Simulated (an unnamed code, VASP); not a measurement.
# Cross-check of SiGe (ordered alloy, x = 0.5, built in the cubic cell of 8 atoms (invented)) between VASP and the unnamed code

One calculation is typed for both programs; each brings its own data sets. How far apart do they land? The cell is generated by rule, not measured, and may not be a known phase. The cell is taken from a series of runs on this material, whose earlier steps may have relaxed, scaled, displaced or heated it; both programs get it as it stands.

Method: plane waves, with VASP 6.6.1 beside it; r2SCAN, in the unnamed code.

### 1. Starting point

The structure is orthorhombic, space group Pmma (No. 51). The conventional cell has a = 3.925 Å, b = 3.929 Å, c = 5.536 Å, α = 90.00°, β = 90.00°, γ = 90.00°. Nearest to Ge lie 2 Si at 2.40 Å and 2 Ge at 2.44 Å. Nearest to Si lie 2 Si at 2.37 Å and 2 Ge at 2.40 Å. Farther neighbours are not listed.

### 2. VASP: relaxation of cell and atoms, r2SCAN, pair 1

The relaxed volume is the usual yardstick between codes: in a stiff, nearly cubic crystal its relative difference is about their pressure difference at one cell divided by the bulk modulus.

Lines of VASP's logs that name or quote its potential files are left out.

File INCAR:

```
SYSTEM = SiGe
PREC = Accurate
ENCUT = 550
EDIFF = 1E-07
NELM = 120
ISMEAR = 0
SIGMA = 0.01
LREAL = .FALSE.
ALGO = Normal
METAGGA = R2SCAN
LASPH = .TRUE.
NBANDS = 24
LORBIT = 11
LWAVE = .FALSE.
LCHARG = .FALSE.
ISIF = 3
IBRION = 2
NSW = 80
EDIFFG = -0.005
GGA_COMPAT = .FALSE.
NELMIN = 4
EFERMI = MIDGAP
LMIXTAU = .TRUE.
KPAR = 2
```

File POSCAR:

```
SiGe
1.0
    3.9254650000      0.0000000000      0.0000000000
    0.0000000000      3.9291990000      0.0000000000
    0.0000000000      0.0000000000      5.5364460000
Ge Si
2 2
Direct
    0.7500000637      0.0000000000      0.6305259728
    0.2500000637      0.0000000000      0.3694742078
    0.2500000637      0.5000000000      0.1200166135
    0.7500000637      0.5000000000      0.8799835671
```

File KPOINTS:

```
Automatic mesh
0
Gamma
6 6 4
0 0 0
```

PAW data sets: Ge_d and Si (PBE family, release 64).

Started as:

```
$ mpirun -np 2 vasp_std
```

Numbers of over 12 decimals in the logs are rounded to 6 here.

The program printed:

```text
[banner, memory and clock lines left out]
running    2 mpi-ranks, on    1 nodes
 distrk:  each k-point on    1 cores,    2 groups
 distr:  one band on    1 cores,    1 groups

 POSCAR found type information on POSCAR GeSi
 POSCAR found :  2 types and       4 ions
|                                                                             |
|               ----> ADVICE to this user running VASP <----                  |
|                                                                             |
|     You enforced a specific xc type in the INCAR file but a different       |
|     [... a line on the potential file left out ...]
|     I HOPE YOU KNOW WHAT YOU ARE DOING!                                     |
|                                                                             |

 LDA part: xc-table for (None), standard interpolation
 POSCAR, INCAR and KPOINTS ok, starting setup
 FFT: planning ... GRIDC
 FFT: planning ... GRID_SOFT
 FFT: planning ... GRID
 WAVECAR not read
 entering main loop
       N       E                     dE             d eps       ncg     rms          rms(c)
DAV:   1     0.247829509897E+03    0.24783E+03   -0.19261E+04  2680   0.340E+03
DAV:   2    -0.651718831070E+01   -0.25435E+03   -0.24766E+03  2352   0.731E+02
DAV:   3    -0.474283727784E+02   -0.40911E+02   -0.40632E+02  2888   0.165E+02
DAV:   4    -0.490453393504E+02   -0.16170E+01   -0.16164E+01  2632   0.386E+01
DAV:   5    -0.490815374238E+02   -0.36198E-01   -0.36196E-01  2848   0.623E+00    0.676E+00
DAV:   6    -0.463220202953E+02    0.27595E+01   -0.44774E-01  2608   0.949E+00    0.431E+00
DAV:   7    -0.435677937509E+02    0.27542E+01   -0.63811E-01  2488   0.793E+00    0.839E-01
DAV:   8    -0.449387805236E+02   -0.13710E+01   -0.46891E-01  2344   0.544E+00    0.277E-01
DAV:   9    -0.451789834689E+02   -0.24020E+00   -0.83825E-02  2776   0.200E+00    0.251E-01
DAV:  10    -0.452168468405E+02   -0.37863E-01   -0.66606E-02  2376   0.185E+00    0.226E-01
DAV:  11    -0.452144688774E+02    0.23780E-02   -0.64264E-03  2576   0.590E-01    0.191E-01
DAV:  12    -0.452292392740E+02   -0.14770E-01   -0.10816E-02  2472   0.807E-01    0.711E-02
DAV:  13    -0.452272696479E+02    0.19696E-02   -0.28923E-03  2384   0.447E-01    0.685E-02
DAV:  14    -0.452284598498E+02   -0.11902E-02   -0.16979E-04  2760   0.110E-01    0.549E-02
DAV:  15    -0.452287099061E+02   -0.25006E-03   -0.19652E-05  2640   0.304E-02    0.530E-02
DAV:  16    -0.452301263655E+02   -0.14165E-02   -0.21640E-04  2464   0.100E-01    0.262E-02
DAV:  17    -0.452308883980E+02   -0.76203E-03   -0.36462E-04  2584   0.139E-01    0.838E-03
DAV:  18    -0.452308730010E+02    0.15397E-04   -0.38052E-05  2696   0.478E-02    0.680E-03
DAV:  19    -0.452308815831E+02   -0.85821E-05   -0.27520E-06  2664   0.140E-02    0.964E-03
DAV:  20    -0.452309346738E+02   -0.53091E-04   -0.28015E-05  2352   0.390E-02    0.363E-03
DAV:  21    -0.452309351875E+02   -0.51367E-06   -0.14064E-06  2440   0.867E-03    0.219E-03
DAV:  22    -0.452309360139E+02   -0.82641E-06   -0.30503E-07  2056   0.431E-03    0.233E-03
DAV:  23    -0.452309365053E+02   -0.49140E-06   -0.17944E-07  2032   0.393E-03    0.157E-03
DAV:  24    -0.452309365895E+02   -0.84223E-07   -0.34870E-08  1360   0.172E-03
   1 F= -.45230937E+02 E0= -.45230937E+02  d E =-.452309E+02
[...]
2 F= -.45230981E+02 E0= -.45230981E+02  d E =-.440114E-04
[...]
3 F= -.45230981E+02 E0= -.45230981E+02  d E =-.442637E-04
[...]
4 F= -.45230981E+02 E0= -.45230981E+02  d E =-.448625E-04
 curvature:  -0.58 expect dE=-0.456E-05 dE for cont linesearch -0.519E-08
 trial: gam= 0.08964 g(F)=  0.601E-05 g(S)=  0.186E-05 ort = 0.838E-06 (trialstep = 0.104E+01)
 search vector abs. value=  0.865E-05
 bond charge predicted
       N       E                     dE             d eps       ncg     rms          rms(c)
DAV:   1    -0.452309842611E+02   -0.28555E-05   -0.17758E-03  2760   0.323E-01    0.151E-02
DAV:   2    -0.452309840961E+02    0.16505E-06   -0.42293E-05  2864   0.676E-02    0.925E-03
DAV:   3    -0.452309800573E+02    0.40387E-05   -0.56978E-06  3376   0.340E-02    0.144E-03
DAV:   4    -0.452309811710E+02   -0.11137E-05   -0.24761E-06  2416   0.153E-02    0.847E-04
DAV:   5    -0.452309812196E+02   -0.48575E-07   -0.67755E-07  2032   0.646E-03
   5 F= -.45230981E+02 E0= -.45230981E+02  d E =0.232413E-06
 trial-energy change:    0.000000  1 .order   -0.000001   -0.000008    0.000007
 step:   0.4661(harm=  0.5822)  dis= 0.00019  next Energy=   -45.230983 (dE=-0.175E-05)
 reached required accuracy - stopping structural energy minimisation
```

OUTCAR, selected parts (step 2):

```text
ion  position               nearest neighbor table
   1  0.750  0.000  0.631-   4 2.40   4 2.40   2 2.44   2 2.44
   2  0.250  0.000  0.369-   3 2.40   3 2.40   1 2.44   1 2.44
   3  0.250  0.500  0.120-   4 2.37   4 2.37   2 2.40   2 2.40
   4  0.750  0.500  0.880-   3 2.37   3 2.37   1 2.40   1 2.40

  LATTYP: Found a simple orthorhombic cell.
 ALAT       =     3.9254650000
 B/A-ratio  =     1.0009512249
 C/A-ratio  =     1.4103923994

 Subroutine GETGRP returns: Found  8 space group operations
 (whereof  4 operations were pure point group operations)

The static configuration has the point symmetry C_2h.
 The point group associated with its full space group is D_2h.

 Found     48 irreducible k-points:

   k-points           NKPTS =     48   k-points in BZ     NKDIM =     48   number of bands    NBANDS=     24

   dimension x,y,z NGX =    30 NGY =   30 NGZ =   42
   dimension x,y,z NGXF=    60 NGYF=   60 NGZF=   84

   ENCUT  =  550.0 eV  40.42 Ry    6.36 a.u.   7.51  7.51 10.59*2*pi/ulx,y,z

   NELECT =      36.0000    total number of electrons

 k-points in reciprocal lattice and weights: Automatic mesh
   0.00000000  0.00000000  0.00000000       0.007
   0.16666667  0.00000000  0.00000000       0.014
   0.33333333  0.00000000  0.00000000       0.014
   0.50000000  0.00000000  0.00000000       0.007
   0.00000000  0.16666667  0.00000000       0.014
   0.16666667  0.16666667  0.00000000       0.028
   0.33333333  0.16666667  0.00000000       0.028
   0.50000000  0.16666667  0.00000000       0.014
   0.00000000  0.33333333  0.00000000       0.014
[...]
0.33333333  0.50000000  0.50000000       0.014
   0.50000000  0.50000000  0.50000000       0.007

 average (electrostatic) potential at core
       1 -78.6935       2 -78.6935       3 -87.1086       4 -87.1086

 E-fermi :   5.5694

 k-point     1 :       0.0000    0.0000    0.0000
  band No.  band energies     occupation
    ...
     14       2.0608      2.00000
     15       2.0730      2.00000
     16       5.1610      2.00000
     17       5.2068      2.00000
     18       5.2699      2.00000
     19       6.0600      0.00000
     20       6.2633      0.00000
     21       7.3854      0.00000
     22       7.9375      0.00000
     23       7.9549      0.00000
    ...

 k-point     2 :       0.1667    0.0000    0.0000
  band No.  band energies     occupation
    ...
     14       1.1531      2.00000
     15       2.2788      2.00000
     16       3.3237      2.00000
     17       4.2764      2.00000
     18       5.0528      2.00000
     19       6.4129      0.00000
     20       7.5111      0.00000
     21       8.2135      0.00000
     22       8.3163      0.00000
     23       8.4029      0.00000
    ...

 k-point     3 :       0.3333    0.0000    0.0000
  band No.  band energies     occupation
    ...
     14       0.5341      2.00000
     15       1.0632      2.00000
     16       2.6591      2.00000
     17       2.8615      2.00000
     18       4.5282      2.00000
     19       6.9878      0.00000
     20       8.0323      0.00000
     21       8.9751      0.00000
     22       9.3676      0.00000
     23      10.9200      0.00000
    ...

  Total       -0.0162919      0.0048131     -0.0069293      0.0000000      0.0000000     -0.0000000
  in kB       -0.3055982      0.0902831     -0.1299771      0.0000000      0.0000000     -0.0000000
  external PRESSURE =      -0.1150974 kB  Pullay stress =       0.0000000 kB

  energy-cutoff  :      550.00
  volume of cell :       85.41
      direct lattice vectors                 reciprocal lattice vectors
     3.925134653  0.000000000 -0.000000000     0.254768330  0.000000000 -0.000000000
     0.000000000  3.929965722  0.000000000     0.000000000  0.254455146  0.000000000
     0.000000000  0.000000000  5.537164971     0.000000000  0.000000000  0.180597834

 POSITION                                       TOTAL-FORCE (eV/Angst)
 -----------------------------------------------------------------------------------
      2.94385      3.92997      3.49281        -0.000000      0.000000     -0.004437
      0.98128      0.00000      2.04436         0.000000     -0.000000      0.004437
      0.98128      1.96498      0.66349        -0.000000     -0.000000     -0.001780
      2.94385      1.96498      4.87367         0.000000     -0.000000      0.001780
 -----------------------------------------------------------------------------------
    total drift:                               -0.000019     -0.000000     -0.000377

  FREE ENERGIE OF THE ION-ELECTRON SYSTEM (eV)
  ---------------------------------------------------
  free  energy   TOTEN  =       -45.2309812196 eV

  energy  without entropy=      -45.2309812196  energy(sigma->0) =      -45.23098122

 reached required accuracy - stopping structural energy minimisation

 total charge
# of ion       s       p       d       tot
------------------------------------------
    1        1.093   1.346  10.026  12.464
    2        1.093   1.346  10.026  12.464
    3        0.749   0.930   0.000   1.679
    4        0.749   0.930   0.000   1.679
--------------------------------------------------
tot          3.683   4.551  20.051  28.285

[... 3 further parts left out ...]
```

CONTCAR:

```
SiGe
   1.00000000000000
     3.9251346533907836    0.0000000000000000   -0.0000000000000000
     0.0000000000000000    3.9299657220782480    0.0000000000000000
     0.0000000000000000    0.0000000000000000    5.5371649709586963
  Ge              Si
     2     2
Direct
     0.7500000636999999    1.0000000000000000    0.6307937085842986
     0.2500000636999999    0.0000000000000000    0.3692064720157056
     0.2500000636999999    0.5000000000000000    0.1198255829731057
     0.7500000636999999    0.5000000000000000    0.8801745976268914
```

### 3. The unnamed code: relaxation of cell and atoms, r2SCAN, pair 1

The unnamed code runs on its PAW soft_1 files.

The same cell, functional and mesh now go to the unnamed code, which takes its cutoff from its data sets.

File input.yaml:

```yaml
crystal:
  lattice:
    - [3.9254649296, 0.0, 0.0]
    - [0.0, 3.9291985827, 0.0]
    - [0.0, 0.0, 5.5364463373]
  atoms:
    - { symbol: Ge, position: [0.75, 0.0, 0.6305258545] }
    - { symbol: Si, position: [0.25, 0.5, 0.1200164955] }
    - { symbol: Ge, position: [0.25, 0.0, 0.3694741455] }
    - { symbol: Si, position: [0.75, 0.5, 0.8799835045] }
kpoints:
  mp_grid: { grid: [6, 6, 4] }
hamiltonian:
  xc: r2scan
  pseudopotentials: { kind: paw, paw: { folder: soft_1 } }
scf:
  occupations: { method: fixed }
output:
  forces: true
  stress: true
  eigenvalues: true
relax:
  adjacent_minimum: "off"
  f_tol: 0.001
  max_steps: 60
  cell: { stress_tol: 0.01 }
```

Started as:

```
$ dft run input.yaml --threads 4 --pin off --max-ram 9216MiB --backend cpu --events-out ev --progress --plain --runs-dir out
```

The program printed:

```text
Engine: dft, x86_64-unknown-linux-gnu
Pseudopotentials: kind: paw
Pseudopotential: Ge, paw, valence charge 14, recommended cutoff 500 eV (meta_gga), soft_1/Ge.paw
Pseudopotential: Si, paw, valence charge 4, recommended cutoff 500 eV (meta_gga), soft_1/Si.paw
Functional definition: r2SCAN
  parameter k0 = 0.174
  parameter k1 = 0.065
  parameter a1 = 4.9479
  exchange = r2scan_x(k0 = k0, k1 = k1, a1 = a1)
  correlation = r2scan_c
Crystal: 4 atoms, lattice volume = 85.394 Å³
Basis set: ecut = 500 eV, 2165 PW (Γ), exchange–correlation on 120×120×180 points (64 copies of the dense FFT grid, shifted against one another)
Bands: 22, of which v1, the nominal top of the filled ones, is band 18 counted from 1 (17 counted from 0)
Symmetry: 8 space group operations
Space group: Pmma (ITA 51), of the structure as read, at distance tolerance 4.4e-5 Å
k-points: 48 of 144
Non-local potential: Ge, projectors of the file, l = 0: 2, l = 1: 2, l = 2: 3, l = 3: 1
Non-local potential: Si, projectors of the file, l = 0: 2, l = 1: 2, l = 2: 1
PAW form: soft (Blöchl's): semilocal exchange-correlation on the pseudo side does not see the compensation charge
PAW frozen core: Ge, regenerated for the run's functional (the file was generated under x = pbe(κ = 0.804, μ = 0.219515), c = pbe(β = 0.066725))
PAW frozen core: Si, regenerated for the run's functional (the file was generated under x = pbe(κ = 0.804, μ = 0.219515), c = pbe(β = 0.066725))
PAW one-centre angular grid: Ge, 590 points (default); XC on 160 Gauss nodes
PAW one-centre angular grid: Si, 302 points (default); XC on 160 Gauss nodes
Initial density: superposition of atomic densities (chi_scale 0.1, normalization cell, long waves kept (reshape's long-wave potential 0.01 eV rms))
Initial wavefunctions: pseudopotential atomic-orbital guess
Functional: x = r2scan, c = r2scan; τ floored in thin density (d = 2e-4 eV/Å³)
SCF iter   1: F=—  HF=-9883.802664 eV  |F-HF|=—  |Δ(HF+E_count)|=         —  Δρ=4.22e-2  dr2=1.23e0  dr2_τ=1.73e-2  ethr=3.10e-3  ⟨swp⟩=4.7  Hψ=4456  notcnv=0  defer=82
preconditioner: auto → Resta (q_TF=auto, 2.362 Å⁻¹)  ε∞=4.4  [insulator: Δε(μ)=0.588 eV  Ē_g=8.689 eV  n_scr=20 (ndim 8)  ℏωp=16.1 eV  f_vac=0.000  ε∞_Penn≈4.4]
SCF iter   2: F=—  HF=-9883.851455 eV  |F-HF|=—  |Δ(HF+E_count)|=   4.88e-2  Δρ=2.59e-2  dr2=4.90e-1  dr2_τ=1.52e-3  ethr=3.10e-3  ⟨swp⟩=1.9  Hψ=1514  notcnv=0  defer=93
SCF iter   3: F=—  HF=-9883.905922 eV  |F-HF|=—  |Δ(HF+E_count)|=   5.45e-2  Δρ=2.75e-3  dr2=1.05e-2  dr2_τ=8.86e-5  ethr=1.36e-3  ⟨swp⟩=3.1  Hψ=1549  notcnv=0  defer=89
SCF iter   4: F=—  HF=-9883.903672 eV  |F-HF|=—  |Δ(HF+E_count)|=   2.25e-3  Δρ=1.48e-3  dr2=1.98e-3  dr2_τ=1.86e-5  ethr=2.91e-5  ⟨swp⟩=2.7  Hψ=2066  notcnv=0  defer=95
SCF iter   5: F=—  HF=-9883.904053 eV  |F-HF|=—  |Δ(HF+E_count)|=   3.80e-4  Δρ=5.35e-4  dr2=2.59e-4  dr2_τ=3.28e-6  ethr=5.51e-6  ⟨swp⟩=2.0  Hψ=2016  notcnv=0  defer=96
SCF iter   6: F=—  HF=-9883.904193 eV  |F-HF|=—  |Δ(HF+E_count)|=   1.41e-4  Δρ=1.03e-4  dr2=9.87e-6  dr2_τ=1.04e-7  ethr=7.21e-7  ⟨swp⟩=2.0  Hψ=1506  notcnv=0  defer=96
SCF iter   7: F=—  HF=-9883.904201 eV  |F-HF|=—  |Δ(HF+E_count)|=   7.65e-6  Δρ=1.40e-5  dr2=1.22e-7  dr2_τ=2.03e-9  ethr=2.74e-8  ⟨swp⟩=2.0  Hψ=1440  notcnv=0  defer=14
SCF iter   8: F=-9883.904201 eV  HF=-9883.904201 eV  |F-HF|=5.17e-10  |Δ(HF+E_count)|=   6.00e-8  Δρ=1.67e-6  dr2=1.71e-9  dr2_τ=3.63e-11  ethr=2.78e-10  ⟨swp⟩=7.0  Hψ=5092  notcnv=0
SCF 1 converged in 8 iterations: F = -9883.904201 eV  dr2 = 1.71e-9
  greatest PAW one-centre occupation: 0.998 electrons in one spin orbital (limit 2), on the Ge atom at site 2 (counted from 0), in its partial waves of l = 2
relax step   1: F+E_penalty+E_count = -9883.90420093 eV  Δ(F+E_penalty+E_count) = +0.000e0 eV  max|allowed force component| = 3.242e-3 eV/Å  Δτ_max = 0.0000 Å  P = -0.002 GPa  Ω = 85.394 Å³  (8 SCF iters, dr2 threshold 1.00e-7 eV, accepted)
[...]
relax step   2: F+E_penalty+E_count = -9883.90420241 eV  Δ(F+E_penalty+E_count) = -1.484e-6 eV  max|allowed force component| = 2.558e-3 eV/Å  Δτ_max = 0.0005 Å  P = -0.001 GPa  Ω = 85.392 Å³  energy of the carried Pulay correction = +1.946e-7 eV  (5 SCF iters, dr2 threshold 1.24e-9 eV, accepted)
[...]
relax step   3: F+E_penalty+E_count = -9883.90420398 eV  Δ(F+E_penalty+E_count) = -1.568e-6 eV  max|allowed force component| = 3.378e-4 eV/Å  Δτ_max = 0.0002 Å  P = -0.001 GPa  Ω = 85.392 Å³  energy of the carried Pulay correction = +2.571e-7 eV  (5 SCF iters, dr2 threshold 4.09e-10 eV, accepted)
[...]
relax step   4: F+E_penalty+E_count = -9883.90420289 eV  Δ(F+E_penalty+E_count) = +1.085e-6 eV  max|allowed force component| = 3.394e-4 eV/Å  Δτ_max = 0.0000 Å  P = -0.001 GPa  Ω = 85.392 Å³  stress off target by 1.55e-3 GPa  SCF on the basis re-selected at this cell (its energy is not comparable with the rows above)  (8 SCF iters)
basis re-selected at this cell: Δ(F+E_penalty+E_count) = +1.085e-6 eV, ΔP = -0.000 GPa vs the last step (what re-selecting the basis moved, of the pressure what is left beyond the Pulay correction that the steps carried, after the strain that the cell walked since its last selection, with what the two solves' SCF thresholds leave and, on support functions, any second-order correction that the steps lacked; it is no m [...]
SCF converged after 8 iterations
Free energy (F): -9883.904203 eV
Harris-Foulkes:  -9883.904203 eV  (|F-HF|=0.00e0)
Internal energy: -9883.904203 eV  (E = F + TS)
E sigma→0 (E₀):  -9883.904203 eV
Fermi energy:    7.339685 eV
--- Per-component energies (eV) ---
  E_band       = -325.974068
  E_kinetic    = 266.316751
  E_local      = -5205.583151  (includes V_loc(G=0)·N_el)
  E_nonlocal   = 481.326457
  E_hartree    = 2484.689060
  E_xc         = -237.049077
  E_vxc        = -238.099798  (∫ρ·V_xc dr)
  E_paw        = -5090.041124  (= ΣΔE_a)
  E_vpaw       = -610.380116  (= ΣTr[D̂ρ^β])
  E_aug_tail   = 0.000020  (compensation charges beyond the density's cutoff)
  E_vtau       = 11.067630  (kinetic-family band-sum trace: ∫τ·v_τ [+ j·A + Jᵃ·Aᵃ] dr)
  E_ewald      = -2581.238752
  E_core_change = -2.324387  (= ΣΔE_core)
  E_smearing   = -0.000000  (= −TS)
  E_closure    = -0.000000  (closes the sum)
  Σ components = -9883.904203   (vs F -9883.904203, Δ=0.00e0)
--- Forces (eV/Å), atoms counted from 1 ---
  atom   1  Ge     0.00000000    -0.00000000    -0.00017875
  atom   2  Si     0.00000000    -0.00000000    -0.00033941
  atom   3  Ge    -0.00000000     0.00000000     0.00017875
  atom   4  Si    -0.00000000     0.00000000     0.00033941
  max |Σ_I F_I| component: 0.00e0 eV/Å
--- Stress (GPa, compression-positive) ---
       -0.001553      -0.000000      -0.000000
       -0.000000       0.000591      -0.000000
       -0.000000      -0.000000      -0.000552
  P = ⅓ Tr σ = -0.0005 GPa (-0.005 kbar)
--- Band table (eV; the first three rows and the last of 48) ---
  k-point 0: bands = [... 14 lower, 4.1421, 7.2363, 7.2795, 7.3397, 8.1341, 8.3328, 9.4789, 10.0111]
  k-point 1: bands = [... 14 lower, 4.4136, 5.5684, 6.3940, 6.4543, 8.0166, 9.0039, 9.6711, 10.9664]
  k-point 2: bands = [... 14 lower, 4.9556, 5.1769, 5.2311, 5.4904, 8.2661, 8.7905, 10.6011, 10.8202]
  k-point 47: bands = [... 14 lower, 3.2248, 3.2248, 3.2949, 3.2949, 11.9246, 11.9246, 12.1912, 12.1912]
--- Relaxed structure (3 steps of the walk, 3 accepted, 1 SCFs on fresh bases) ---
  F+E_penalty+E_count = -9883.90420289 eV   max|allowed force component| = 3.394e-4 eV/Å   (the final SCF, on the basis selected at the relaxed cell)
  cell:  # Å, volume = 85.3919 Å³
    - [3.924831, 0, 0.0]
    - [0, 3.929847, 0]
    - [0.0, 0, 5.536305]
  atoms:
    - { symbol: Ge, position: [0.750000, 0, 0.630578] }
    - { symbol: Si, position: [0.25, 0.5, 0.120035] }
    - { symbol: Ge, position: [0.25, 0, 0.369422] }
    - { symbol: Si, position: [0.750000, 0.5, 0.879965] }
```

It took 28 s on 4 threads of Intel Xeon at 2.50GHz (Skylake/Cascade Lake), shared host; peak memory 0.65 GiB.

Reading the cycles: dr2 is the Hartree energy of the density residual (eV), the measure of convergence; HF is the Harris–Foulkes estimate of the energy, which meets the free energy F at convergence.

(Part 1 of 2 ends here.)

[Lines on the potential files, build, host, timing and source positions are cut from VASP's logs without a mark.]

[Logs are printed without paths, hosts, clocks, repeated set-up lines and the standing remarks that a program may print on its own settings, such as how far it seeks lower states.]

[Hosts, paths, dates, database ids (printed as entryN), source tags and the programs' standing remarks are cut or masked in the printed files.]

[VASP runs that did not converge can be left out without a line of their own.]
